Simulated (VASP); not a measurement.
Level of theory: PBE GGA, VASP's PBE PAW potentials (set 64) (plane waves; VASP).

Input for VASP

INCAR:
```
! general
SYSTEM   =  Zr2SN2
PREC     =  Accurate
ENCUT    =  500
LREAL    =  .False.
LASPH    =  .True.

! electronic loop
EDIFF    =  1E-6
NELM     =  100
ALGO     =  Normal
LMAXMIX  =  4

! smearing
ISMEAR   =  0
SIGMA    =  0.05

! functional
GGA      =  PE

! output
LWAVE    =  .False.
LCHARG   =  .True.
```

**KPOINTS**
```
Automatic mesh
0
Gamma
6 6 3
0 0 0
```

POSCAR:
```
Zr2SN2
1
    3.6268148687    -0.0000000000     0.0000000000
   -1.8134074344     3.1409133918     0.0000000000
    0.0000000000     0.0000000000     6.4503732618
Zr S N
2 1 2
Direct
  0.6666670000   0.3333330000   0.2959969305
  0.3333330000   0.6666670000   0.7040030695
  0.0000000000   0.0000000000   0.0000000000
  0.3333330000   0.6666670000   0.3652675721
  0.6666670000   0.3333330000   0.6347324279
```

POTCAR, in this order: Zr_sv S N (PBE.64 set). Program: vasp_std.

The resulting files:

**OSZICAR**
```
       N       E                     dE             d eps       ncg     rms          rms(c)
DAV:   1     0.338321812753E+03    0.33832E+03   -0.21553E+04   816   0.158E+03
DAV:   2    -0.285745825079E+02   -0.36690E+03   -0.36179E+03  1024   0.430E+02
DAV:   3    -0.552697142615E+02   -0.26695E+02   -0.26641E+02  1400   0.103E+02
DAV:   4    -0.565880608612E+02   -0.13183E+01   -0.13176E+01  1160   0.200E+01
DAV:   5    -0.566390614465E+02   -0.51001E-01   -0.51000E-01  1248   0.309E+00    0.333E+01
DAV:   6    -0.463672767952E+02    0.10272E+02   -0.68646E+01   952   0.458E+01    0.128E+01
DAV:   7    -0.464093588095E+02   -0.42082E-01   -0.53055E+00  1232   0.129E+01    0.782E+00
DAV:   8    -0.464290435792E+02   -0.19685E-01   -0.78351E-01  1024   0.520E+00    0.174E+00
DAV:   9    -0.463997606823E+02    0.29283E-01   -0.25885E-01  1120   0.242E+00    0.804E-01
DAV:  10    -0.464008732910E+02   -0.11126E-02   -0.34710E-02  1008   0.119E+00    0.258E-01
DAV:  11    -0.464005868836E+02    0.28641E-03   -0.51361E-03  1032   0.416E-01    0.118E-01
DAV:  12    -0.464005608698E+02    0.26014E-04   -0.10872E-03  1352   0.201E-01    0.524E-02
DAV:  13    -0.464005599397E+02    0.93012E-06   -0.87355E-05  1080   0.653E-02    0.138E-02
DAV:  14    -0.464005580830E+02    0.18567E-05   -0.23516E-05  1192   0.279E-02    0.827E-03
DAV:  15    -0.464005579453E+02    0.13771E-06   -0.58035E-06   880   0.139E-02
   1 F= -.46400558E+02 E0= -.46400558E+02  d E =-.346246E-13
```

File OUTCAR:
```
------------------------ aborting loop because EDIFF is reached ----------------------------------------
  FORCE on cell =-STRESS in cart. coord.  units (eV):
  Direction    XX          YY          ZZ          XY          YZ          ZX
  --------------------------------------------------------------------------------------
  Total        0.0197166      0.0197166      0.0014532     -0.0000000      0.0000000      0.0000000
  in kB        0.4299089      0.4299088      0.0316867     -0.0000000      0.0000000      0.0000000
  external PRESSURE =       0.2971681 kB  Pullay stress =       0.0000000 kB
  volume of cell :       73.48
      direct lattice vectors                 reciprocal lattice vectors
     3.626814869  0.000000000  0.000000000     0.275724027  0.159189362  0.000000000
    -1.813407434  3.140913392  0.000000000     0.000000000  0.318378725  0.000000000
     0.000000000  0.000000000  6.450373262     0.000000000  0.000000000  0.155029788
 POSITION                                       TOTAL-FORCE (eV/Angst)
 -----------------------------------------------------------------------------------
      1.81341      1.04697      1.90929        -0.000000      0.000000     -0.006901
     -0.00000      2.09394      4.54108         0.000000      0.000000      0.006901
      0.00000      0.00000      0.00000         0.000000      0.000000      0.000000
     -0.00000      2.09394      2.35611         0.000000      0.000000     -0.001927
      1.81341      1.04697      4.09426        -0.000000      0.000000      0.001927
 -----------------------------------------------------------------------------------
    total drift:                                0.000000     -0.000000      0.000000
  FREE ENERGIE OF THE ION-ELECTRON SYSTEM (eV)
  ---------------------------------------------------
  free  energy   TOTEN  =       -46.4005579453 eV

  energy  without entropy=      -46.4005579453  energy(sigma->0) =      -46.40055795
```
(Selected blocks of OUTCAR.)

The structure comes from a computed database's Zr2SN2 entry (P-3m1); how it stands against other phases isn't given here. It was relaxed first.
